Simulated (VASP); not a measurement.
Method: PBEsol GGA, VASP's PBE PAW potentials (set 64) (plane waves; VASP). For the alloy's cell: Run with 400 eV cut-off, 5×5×5 Γ-centred mesh, tetrahedra with Blöchl corrections, potentials Zn S Cd.

```
end member         E (eV/atom)  V (Å³/atom)  gap (eV)
-----------------  -----------  -----------  --------
CdS (zinc blende)      -3.4060        24.72      1.01
ZnS (zinc blende)      -3.7936        19.20      2.09
```

An ordered cell with a fraction 0.25 of the second end member relaxes to

```cif
data_Cd3S4Zn
_chemical_formula_sum 'Zn1 S4 Cd3'
_space_group_name_H-M_alt 'P 1'
_space_group_IT_number 1
_cell_length_a 5.70330
_cell_length_b 5.70330
_cell_length_c 5.70330
_cell_angle_alpha 90.000
_cell_angle_beta 90.000
_cell_angle_gamma 90.000
loop_
_space_group_symop_operation_xyz
  'x, y, z'
loop_
_atom_site_label
_atom_site_type_symbol
_atom_site_fract_x
_atom_site_fract_y
_atom_site_fract_z
_atom_site_occupancy
Zn1 Zn 0.00000 0.00000 0.00000 1
S1 S 0.23643 0.23643 0.23643 1
S2 S 0.76357 0.76357 0.23643 1
S3 S 0.76357 0.23643 0.76357 1
S4 S 0.23643 0.76357 0.76357 1
Cd1 Cd 0.50000 0.50000 0.00000 1
Cd2 Cd 0.50000 0.00000 0.50000 1
Cd3 Cd 0.00000 0.50000 0.50000 1
```

Q: Estimate the mixing energy, the deviation from a linear volume and the gap.

A: Its energy is -3.4929 eV/atom, so the mixing energy is 10 meV/atom. The volume of 23.19 Å³/atom lies -0.7 % from the linear mean. The gap is 1.21 eV against a linear mean of 1.28 eV, a bowing parameter of 0.4 eV for this ordering.
